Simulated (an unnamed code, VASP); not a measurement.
**TiTe2 in two plane-wave programs**

One calculation is typed for both programs; each brings its own data sets. How far apart do they land? The cell is taken from a series of runs on this material, whose earlier steps may have relaxed, scaled, displaced or heated it; both programs get it as it stands.

Calculated with the unnamed code; plane waves, with VASP 6.6.1 beside it; PBE.

### 1. The starting structure

The cell holds 3 atoms: 1 Ti and 2 Te. Cell: a = 3.823 Å, b = 3.823 Å, c = 31.000 Å, α = 90.0°, β = 90.0°, γ = 120.0°. Vacuum lies along c.

Coordinates:

```xyz
3
Lattice="3.8228 0.0000 0.0000 -1.9114 3.3107 0.0000 0.0000 0.0000 31.0000" Properties=species:S:1:pos:R:3
Ti    0.0000    2.2071   10.0000
Te    1.9114    1.1036   11.7654
Te    1.9114    1.1036    8.2346
```

### 2. VASP: zone-centre phonons, PBE, pair 1

Second derivatives magnify differences that forces hide, and they need a tight electronic threshold.

Lines of VASP's logs that name or quote its potential files are left out.

Input file INCAR:

```
SYSTEM = TiTe2
PREC = Accurate
ENCUT = 500
EDIFF = 1E-08
NELM = 120
ISMEAR = 0
SIGMA = 0.01
LREAL = .FALSE.
ALGO = Normal
GGA = PE
NBANDS = 18
LASPH = .TRUE.
LORBIT = 11
LWAVE = .FALSE.
LCHARG = .FALSE.
ISIF = 2
IBRION = 8
GGA_COMPAT = .FALSE.
EFERMI = MIDGAP
NELMDL = -8
KPAR = 2
```

Input file POSCAR:

```
TiTe2
1.0
    3.8228259579      0.0000000000      0.0000000000
   -1.9114129789      3.3106643938      0.0000000000
    0.0000000000      0.0000000000     31.0000000000
Ti Te
1 2
Direct
    0.3333333333      0.6666666667      0.3225806452
    0.6666666666      0.3333333334      0.3795285613
    0.6666666666      0.3333333334      0.2656327290
```

Input file KPOINTS:

```
Automatic mesh
0
Gamma
12 12 1
0 0 0
```

Potentials, in the order of the species: Ti_sv and Te (PBE family, release 64).

Run with:

```console
> mpirun -np 2 vasp_std
```

Numbers of over 12 decimals in the logs are rounded to 6 here.

The log of the run:

```text
[banner, memory and clock lines left out]
running    2 mpi-ranks, on    1 nodes
 distrk:  each k-point on    1 cores,    2 groups
 distr:  one band on    1 cores,    1 groups

 POSCAR found type information on POSCAR TiTe
 POSCAR found :  2 types and       3 ions
 LDA part: xc-table for (Slater+PW92), standard interpolation
 POSCAR, INCAR and KPOINTS ok, starting setup
 FFT: planning ... GRIDC
 FFT: planning ... GRID_SOFT
 FFT: planning ... GRID
 WAVECAR not read
 entering main loop
       N       E                     dE             d eps       ncg     rms          rms(c)
DAV:   1     0.148058679541E+03    0.14806E+03   -0.97164E+03   836   0.925E+02
DAV:   2     0.146523422689E+01   -0.14659E+03   -0.14440E+03   932   0.219E+02
DAV:   3    -0.172169600357E+02   -0.18682E+02   -0.18625E+02  1254   0.709E+01
DAV:   4    -0.182873931256E+02   -0.10704E+01   -0.10641E+01   948   0.167E+01
DAV:   5    -0.184010238214E+02   -0.11363E+00   -0.11358E+00  1074   0.421E+00
DAV:   6    -0.184020077395E+02   -0.98392E-03   -0.98384E-03   916   0.499E-01
DAV:   7    -0.184020421677E+02   -0.34428E-04   -0.34428E-04  1094   0.822E-02
DAV:   8    -0.184020424166E+02   -0.24884E-06   -0.24870E-06   924   0.803E-03    0.117E+01
DAV:   9    -0.192774500456E+02   -0.87541E+00   -0.49055E+01   844   0.405E+01    0.190E+01
DAV:  10    -0.165265538742E+02    0.27509E+01   -0.59851E+01   914   0.414E+01    0.703E+00
DAV:  11    -0.160492719320E+02    0.47728E+00   -0.14841E+00   746   0.796E+00    0.371E+00
DAV:  12    -0.158749706107E+02    0.17430E+00   -0.16389E+00   986   0.836E+00    0.190E+00
DAV:  13    -0.158733577612E+02    0.16128E-02   -0.37126E-01   742   0.488E+00    0.110E+00
DAV:  14    -0.158597747019E+02    0.13583E-01   -0.90795E-02   724   0.229E+00    0.315E-01
[...]
DAV:  26    -0.158594484729E+02   -0.14133E-05   -0.38853E-08   792   0.103E-03    0.250E-04
DAV:  27    -0.158594501344E+02   -0.16614E-05   -0.39392E-08   674   0.729E-04    0.374E-04
DAV:  28    -0.158594502804E+02   -0.14599E-06   -0.10367E-09   616   0.354E-04    0.342E-04
DAV:  29    -0.158594509252E+02   -0.64486E-06   -0.93289E-09   548   0.345E-04    0.600E-05
DAV:  30    -0.158594509801E+02   -0.54866E-07    0.43256E-10   538   0.115E-04    0.574E-05
DAV:  31    -0.158594510372E+02   -0.57082E-07    0.47801E-10   516   0.119E-04    0.280E-05
DAV:  32    -0.158594510480E+02   -0.10801E-07    0.87456E-10   404   0.436E-05    0.152E-05
DAV:  33    -0.158594510550E+02   -0.70322E-08    0.90960E-10   390   0.273E-05
   1 F= -.15859451E+02 E0= -.15859451E+02  d E =-.136034-124
 Linear response reoptimize wavefunctions to high precision
DAV:   1    -0.158594510575E+02   -0.25134E-08    0.95807E-10   474   0.155E-05
DAV:   2    -0.158594510575E+02    0.34561E-10    0.95709E-10   396   0.621E-06
 Linear response DOF=           4
 Linear response progress:
  Degree of freedom:   1/  4
       N       E                     dE             d eps       ncg     rms          rms(c)
RMM:   1    -0.739109152675E+00   -0.73911E+00    0.96569E+00  2698   0.133E+02
RMM:   2    -0.703138965344E+00    0.35970E-01   -0.35895E-01  4405   0.464E+00    0.204E-01
RMM:   3    -0.700112928833E+00    0.30260E-02   -0.21645E-02  4997   0.969E-01    0.108E-01
RMM:   4    -0.700533084082E+00   -0.42016E-03   -0.16254E-02  5633   0.466E-01    0.402E-02
RMM:   5    -0.702036268998E+00   -0.15032E-02   -0.82495E-04  5725   0.149E-01    0.158E-02
RMM:   6    -0.702485735703E+00   -0.44947E-03   -0.25710E-04  5874   0.649E-02    0.378E-03
RMM:   7    -0.702447664765E+00    0.38071E-04   -0.45926E-05  6013   0.279E-02    0.377E-03
RMM:   8    -0.702436793714E+00    0.10871E-04   -0.20637E-05  5877   0.141E-02    0.166E-03
RMM:   9    -0.702489751098E+00   -0.52957E-04   -0.17779E-05  6359   0.684E-03    0.249E-04
RMM:  10    -0.702486770938E+00    0.29802E-05   -0.91679E-06  6468   0.327E-03    0.230E-04
RMM:  11    -0.702494584461E+00   -0.78135E-05   -0.55250E-06  6206   0.192E-03    0.501E-05
RMM:  12    -0.702496192224E+00   -0.16078E-05   -0.45584E-06  6610   0.116E-03    0.307E-05
RMM:  13    -0.702495793545E+00    0.39868E-06   -0.30879E-06  6520   0.774E-04    0.308E-05
RMM:  14    -0.702496134844E+00   -0.34130E-06   -0.27693E-06  6517   0.542E-04    0.293E-05
[...]
RMM:  24    -0.702497444222E+00   -0.72575E-08   -0.81270E-07  3450   0.155E-04    0.801E-06
RMM:  25    -0.702497450386E+00   -0.61642E-08   -0.71930E-07  2952   0.145E-04    0.931E-06
RMM:  26    -0.702497463358E+00   -0.12971E-07   -0.66619E-07  2202   0.137E-04    0.105E-05
RMM:  27    -0.702497473732E+00   -0.10374E-07   -0.62096E-07  2164   0.129E-04    0.116E-05
RMM:  28    -0.702497475110E+00   -0.13783E-08   -0.56740E-07  2509   0.123E-04    0.127E-05
RMM:  29    -0.702497477481E+00   -0.23710E-08   -0.52764E-07  3213   0.117E-04    0.139E-05
RMM:  30    -0.702497479083E+00   -0.16024E-08   -0.48764E-07  2808   0.111E-04    0.145E-05
RMM:  31    -0.702497487846E+00   -0.87624E-08   -0.45179E-07  2690   0.106E-04    0.152E-05
 first order change of Fermi-energy   0.96340E+00
 force on displaced ion       1 direction 1 :  -5.581  -0.000   0.000
 Linear response progress:
  Degree of freedom:   2/  4
       N       E                     dE             d eps       ncg     rms          rms(c)
RMM:   1    -0.787436941173E+00   -0.78744E+00    0.18047E+01   721   0.141E+02
RMM:   2    -0.738186417843E+00    0.49251E-01   -0.38587E-01  1087   0.426E+00    0.258E-01
RMM:   3    -0.735553801000E+00    0.26326E-02   -0.25116E-02  1174   0.925E-01    0.147E-01
RMM:   4    -0.735701736936E+00   -0.14794E-03   -0.17352E-02  1225   0.419E-01    0.629E-02
RMM:   5    -0.736408486380E+00   -0.70675E-03   -0.80049E-04  1399   0.126E-01    0.406E-02
RMM:   6    -0.737480580681E+00   -0.10721E-02   -0.32736E-04  1234   0.799E-02    0.548E-03
RMM:   7    -0.737459073114E+00    0.21508E-04   -0.62232E-05  1439   0.258E-02    0.269E-03
RMM:   8    -0.737479999985E+00   -0.20927E-04   -0.31980E-05  1513   0.148E-02    0.260E-03
RMM:   9    -0.737498633255E+00   -0.18633E-04   -0.20781E-05  1471   0.884E-03    0.914E-04
RMM:  10    -0.737526089092E+00   -0.27456E-04   -0.15139E-05  1518   0.585E-03    0.354E-04
RMM:  11    -0.737522744561E+00    0.33445E-05   -0.11484E-05  1581   0.396E-03    0.162E-04
RMM:  12    -0.737525110929E+00   -0.23664E-05   -0.11161E-05  1459   0.320E-03    0.939E-05
RMM:  13    -0.737524503148E+00    0.60778E-06   -0.87022E-06  1523   0.260E-03    0.907E-05
RMM:  14    -0.737525382162E+00   -0.87901E-06   -0.72504E-06  1408   0.236E-03    0.505E-05
RMM:  15    -0.737525004587E+00    0.37758E-06   -0.60479E-06  1541   0.191E-03    0.327E-05
RMM:  16    -0.737525025634E+00   -0.21048E-07   -0.50312E-06  1649   0.164E-03    0.609E-05
RMM:  17    -0.737525177283E+00   -0.15165E-06   -0.41122E-06  1497   0.145E-03    0.114E-04
RMM:  18    -0.737525244739E+00   -0.67456E-07   -0.34137E-06  1563   0.125E-03    0.175E-04
RMM:  19    -0.737525348301E+00   -0.10356E-06   -0.28828E-06  1439   0.113E-03    0.258E-04
RMM:  20    -0.737525479665E+00   -0.13136E-06   -0.24726E-06  1453   0.998E-04    0.327E-04
RMM:  21    -0.737525594985E+00   -0.11532E-06   -0.20968E-06  1545   0.901E-04    0.415E-04
RMM:  22    -0.737525657301E+00   -0.62316E-07   -0.18711E-06  1514   0.757E-04    0.455E-04
RMM:  23    -0.737525693039E+00   -0.35738E-07   -0.17130E-06  1312   0.684E-04    0.455E-04
RMM:  24    -0.737525712612E+00   -0.19573E-07   -0.14374E-06  1447   0.596E-04    0.477E-04
 first order change of Fermi-energy   0.48531E-03
 force on displaced ion       1 direction 3 :  -0.000   0.000  -8.701
 Linear response progress:
  Degree of freedom:   3/  4
       N       E                     dE             d eps       ncg     rms          rms(c)
RMM:   1    -0.428465903853E-01   -0.42847E-01    0.18087E-02  6450   0.102E+00
RMM:   2    -0.418713566446E-01    0.97523E-03   -0.36594E-03  5477   0.320E-01    0.773E-02
RMM:   3    -0.421032917718E-01   -0.23194E-03   -0.75322E-04  6226   0.121E-01    0.436E-02
RMM:   4    -0.421918743498E-01   -0.88583E-04   -0.13836E-04  6669   0.489E-02    0.332E-02
RMM:   5    -0.423723214750E-01   -0.18045E-03   -0.48359E-05  5790   0.365E-02    0.396E-03
RMM:   6    -0.423707807552E-01    0.15407E-05   -0.11987E-05  6789   0.145E-02    0.356E-03
RMM:   7    -0.423668799472E-01    0.39008E-05   -0.45525E-06  6604   0.715E-03    0.184E-03
RMM:   8    -0.423662957656E-01    0.58418E-06   -0.92825E-07  6460   0.404E-03    0.486E-04
RMM:   9    -0.423675436899E-01   -0.12479E-05   -0.14892E-06  7124   0.198E-03    0.269E-04
RMM:  10    -0.423677202772E-01   -0.17659E-06    0.84134E-07  7201   0.956E-04    0.137E-04
RMM:  11    -0.423678131657E-01   -0.92888E-07   -0.45084E-07  7120   0.509E-04    0.511E-05
RMM:  12    -0.423677937865E-01    0.19379E-07    0.36096E-07  7238   0.282E-04    0.192E-05
RMM:  13    -0.423678101315E-01   -0.16345E-07   -0.18263E-07  7184   0.151E-04    0.122E-05
RMM:  14    -0.423678210024E-01   -0.10871E-07    0.92620E-08  7059   0.886E-05    0.510E-06
RMM:  15    -0.423678067819E-01    0.14220E-07   -0.70008E-08  7265   0.483E-05    0.229E-06
RMM:  16    -0.423678119813E-01   -0.51994E-08    0.21300E-08  7186   0.276E-05    0.153E-06
 first order change of Fermi-energy  -0.48173E+00
 force on displaced ion       2 direction 1 :  -2.021   0.001   0.003
 Linear response progress:
  Degree of freedom:   4/  4
       N       E                     dE             d eps       ncg     rms          rms(c)
RMM:   1    -0.800941187393E-01   -0.80094E-01    0.36416E-02  1585   0.114E+00
RMM:   2    -0.790105442917E-01    0.10836E-02   -0.44777E-03  1466   0.320E-01    0.109E-01
RMM:   3    -0.792059512172E-01   -0.19541E-03   -0.10431E-03  1299   0.229E-01    0.132E-01
RMM:   4    -0.789697720208E-01    0.23618E-03   -0.32356E-04  1305   0.165E-01    0.461E-02
RMM:   5    -0.789973391137E-01   -0.27567E-04   -0.12744E-04  1640   0.599E-02    0.296E-02
RMM:   6    -0.790241310531E-01   -0.26792E-04   -0.98440E-06  1586   0.319E-02    0.138E-02
RMM:   7    -0.790272736746E-01   -0.31426E-05   -0.20864E-06  1584   0.152E-02    0.536E-03
RMM:   8    -0.790271010838E-01    0.17259E-06   -0.79779E-07  1632   0.828E-03    0.199E-03
RMM:   9    -0.790285034268E-01   -0.14023E-05   -0.57042E-06  1704   0.368E-03    0.652E-04
RMM:  10    -0.790295995288E-01   -0.10961E-05   -0.13258E-06  1697   0.170E-03    0.443E-04
RMM:  11    -0.790310255385E-01   -0.14260E-05    0.51803E-07  1608   0.107E-03    0.150E-04
RMM:  12    -0.790311238222E-01   -0.98284E-07   -0.61734E-08  1667   0.553E-04    0.798E-05
RMM:  13    -0.790320499030E-01   -0.92608E-06   -0.12628E-07  1538   0.458E-04    0.857E-05
RMM:  14    -0.790324875235E-01   -0.43762E-06   -0.48147E-07  1545   0.272E-04    0.411E-05
RMM:  15    -0.790326102221E-01   -0.12270E-06   -0.52172E-07  1643   0.145E-04    0.196E-05
RMM:  16    -0.790326586093E-01   -0.48387E-07   -0.88728E-08  1598   0.107E-04    0.101E-05
RMM:  17    -0.790326609124E-01   -0.23031E-08   -0.88844E-08  1677   0.582E-05    0.110E-05
 first order change of Fermi-energy   0.69614E+00
 force on displaced ion       2 direction 3 :   0.000   0.000  -7.208
 Linear response finished
```

Hardware: 2 MPI ranks of AMD EPYC 7R43 (Zen 3), shared host.

OUTCAR, selected parts (step 2):

```text
ion  position               nearest neighbor table
   1  0.333  0.667  0.323-   2 2.83   2 2.83   2 2.83   3 2.83   3 2.83   3 2.83
   2  0.667  0.333  0.380-   1 2.83   1 2.83   1 2.83   3 3.53
   3  0.667  0.333  0.266-   1 2.83   1 2.83   1 2.83   2 3.53

  LATTYP: Found a hexagonal cell.
 ALAT       =     3.8228259579
 C/A-ratio  =     8.1091842374

 Subroutine GETGRP returns: Found 12 space group operations
 (whereof  6 operations were pure point group operations)

The static configuration has the point symmetry C_3v.
 The point group associated with its full space group is D_3h.

 Found     19 irreducible k-points:

   k-points           NKPTS =     19   k-points in BZ     NKDIM =     19   number of bands    NBANDS=     18

   dimension x,y,z NGX =    28 NGY =   28 NGZ =  240
   dimension x,y,z NGXF=    56 NGYF=   56 NGZF=  480

   ENCUT  =  500.0 eV  36.75 Ry    6.06 a.u.   6.97  6.97 56.52*2*pi/ulx,y,z

   NELECT =      24.0000    total number of electrons

 k-points in reciprocal lattice and weights: Automatic mesh
   0.00000000  0.00000000  0.00000000       0.007
   0.08333333  0.00000000  0.00000000       0.042
   0.16666667  0.00000000  0.00000000       0.042
   0.25000000  0.00000000  0.00000000       0.042
   0.33333333  0.00000000  0.00000000       0.042
   0.41666667  0.00000000  0.00000000       0.042
   0.50000000  0.00000000  0.00000000       0.021
   0.08333333  0.08333333  0.00000000       0.042
   0.16666667  0.08333333  0.00000000       0.083
[...]
0.33333333  0.25000000  0.00000000       0.083
   0.33333333  0.33333333  0.00000000       0.014

 average (electrostatic) potential at core
       1 -84.2587       2 -96.5611       3 -96.5611

  Total       -1.0923200     -1.0923200      0.0394877     -0.0000000      0.0000000      0.0000000
  in kB       -4.4606599     -4.4606599      0.1612541     -0.0000000      0.0000000      0.0000000
  external PRESSURE =      -2.9200219 kB  Pullay stress =       0.0000000 kB

  energy-cutoff  :      500.00
  volume of cell :      392.34
      direct lattice vectors                 reciprocal lattice vectors
     3.822825958  0.000000000  0.000000000     0.261586588  0.151027087  0.000000000
    -1.911412979  3.310664394  0.000000000     0.000000000  0.302054174  0.000000000
     0.000000000  0.000000000 31.000000000     0.000000000  0.000000000  0.032258065

 POSITION                                       TOTAL-FORCE (eV/Angst)
 -----------------------------------------------------------------------------------
     -0.00000      2.20711     10.00000        -0.000000      0.000000     -0.000000
      1.91141      1.10355     11.76539         0.000000     -0.000000      0.014672
      1.91141      1.10355      8.23461         0.000000      0.000000     -0.014672
 -----------------------------------------------------------------------------------
    total drift:                                0.000001     -0.000001     -0.000019

 Eigenvectors and eigenvalues of the dynamical matrix
 ----------------------------------------------------

   1 f  =    7.265061 THz    45.647726 2PiTHz  242.336356 cm-1    30.045865 meV
             X         Y         Z           dx          dy          dz
     -0.000000  2.207110 10.000000    -0.000000   -0.000000    0.917327
      1.911413  1.103555 11.765385     0.000000    0.000000   -0.281523
      1.911413  1.103555  8.234615     0.000000    0.000000   -0.281523

   2 f  =    5.814717 THz    36.534942 2PiTHz  193.958068 cm-1    24.047725 meV
             X         Y         Z           dx          dy          dz
     -0.000000  2.207110 10.000000    -0.568171   -0.720938    0.000000
      1.911413  1.103555 11.765385     0.173662    0.220355   -0.000000
      1.911413  1.103555  8.234615     0.173662    0.220355    0.000000

   3 f  =    5.814717 THz    36.534942 2PiTHz  193.958068 cm-1    24.047725 meV
             X         Y         Z           dx          dy          dz
     -0.000000  2.207110 10.000000     0.720938   -0.568171   -0.000000
      1.911413  1.103555 11.765385    -0.220355    0.173662    0.000000
      1.911413  1.103555  8.234615    -0.220355    0.173662   -0.000000

   4 f  =    4.386919 THz    27.563827 2PiTHz  146.331877 cm-1    18.142832 meV
             X         Y         Z           dx          dy          dz
     -0.000000  2.207110 10.000000     0.000000    0.000000   -0.000000
      1.911413  1.103555 11.765385    -0.000000   -0.000000   -0.707107
      1.911413  1.103555  8.234615     0.000000    0.000000    0.707107

   5 f  =    1.555148 THz     9.771285 2PiTHz   51.874164 cm-1     6.431574 meV
             X         Y         Z           dx          dy          dz
     -0.000000  2.207110 10.000000     0.000000    0.000000    0.000000
      1.911413  1.103555 11.765385     0.437683    0.555368    0.000000
      1.911413  1.103555  8.234615    -0.437683   -0.555368    0.000000

   6 f  =    1.555148 THz     9.771285 2PiTHz   51.874164 cm-1     6.431574 meV
             X         Y         Z           dx          dy          dz
     -0.000000  2.207110 10.000000    -0.000000    0.000000   -0.000000
      1.911413  1.103555 11.765385    -0.555368    0.437683   -0.000000
      1.911413  1.103555  8.234615     0.555368   -0.437683   -0.000000

   7 f/i=    0.004376 THz     0.027493 2PiTHz    0.145958 cm-1     0.018096 meV
             X         Y         Z           dx          dy          dz
     -0.000000  2.207110 10.000000    -0.024744   -0.396002   -0.000000
      1.911413  1.103555 11.765385    -0.040478   -0.647802   -0.000000
      1.911413  1.103555  8.234615    -0.040478   -0.647802   -0.000000

   8 f/i=    0.004376 THz     0.027493 2PiTHz    0.145958 cm-1     0.018096 meV
             X         Y         Z           dx          dy          dz
     -0.000000  2.207110 10.000000     0.396002   -0.024744   -0.000000
      1.911413  1.103555 11.765385     0.647802   -0.040478   -0.000000
      1.911413  1.103555  8.234615     0.647802   -0.040478   -0.000000

   9 f/i=    0.005303 THz     0.033319 2PiTHz    0.176883 cm-1     0.021931 meV
             X         Y         Z           dx          dy          dz
     -0.000000  2.207110 10.000000     0.000000   -0.000000    0.398134
      1.911413  1.103555 11.765385     0.000000   -0.000000    0.648648
      1.911413  1.103555  8.234615     0.000000   -0.000000    0.648648

 ELASTIC MODULI CONTR FROM IONIC RELAXATION (kBar)
 Direction    XX          YY          ZZ          XY          YZ          ZX
 --------------------------------------------------------------------------------
 XX         -29.7692    -13.8781    -74.5776     -0.0000      0.0000      0.0000
 YY         -13.8781    -29.7692    -74.5776     -0.0000      0.0000      0.0000
 ZZ         -74.5776    -74.5776   -254.8529     -0.0000      0.0000      0.0000
 XY          -0.0000     -0.0000     -0.0000     -7.9456     -0.0000      0.0000
 YZ           0.0000      0.0000      0.0000     -0.0000    -31.9656     -0.0000
 ZX          -0.0000      0.0000      0.0000     -0.0000     -0.0000    -16.4518
 --------------------------------------------------------------------------------
```

[end of part 1 of 2]

[Lines on the potential files, build, host, timing and source positions are cut from VASP's logs without a mark.]

[Logs are printed without paths, hosts, clocks, repeated set-up lines and the standing remarks that a program may print on its own settings, such as how far it seeks lower states.]

[Hosts, paths, dates, database ids (printed as entryN), source tags and the programs' standing remarks are cut or masked in the printed files.]

[VASP runs that did not converge can be left out without a line of their own.]
